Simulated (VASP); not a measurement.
Data:

```xyz
4
Lattice="1.4123 0.8154 5.9394 -1.4123 0.8154 5.9394 0.0000 -1.6307 5.9394" Properties=species:S:1:pos:R:3 pbc="T T T"
Co    -0.0462    -0.0026     8.9322
Pt     0.0095     0.0258     0.0263
O      0.0057     0.0116    15.8150
O      0.0309    -0.0348     1.9538
```

Calculation: PBE GGA, VASP's PBE PAW potentials (set 64) (plane waves; VASP). Run with 400 eV cut-off, 7×7×7 Γ-centred mesh, Gaussian smearing of 0.10 eV, potentials Co Pt O.

At this cut-off the stress carries a Pulay error, which pulls relaxed volumes low.

Problem. What does the run give for the energy per atom (σ→0), pressure, largest force?

Solution. 
```json
{
 "energy per atom (σ→0)": "-6.559 eV/atom",
 "pressure": "3.58 GPa",
 "largest_force": "2.151 eV/Å"
}
```

Only differences to runs with the same potentials and settings are physical.

The structure comes from a computed database's CoPtO2 entry; how it stands against other phases isn't given here. The cell was not relaxed at this level, atoms are displaced from their ideal sites. The run is not spin-polarised, so no magnetic state was tried. The electron count is odd and the run is not spin-polarised, which forces a metal.
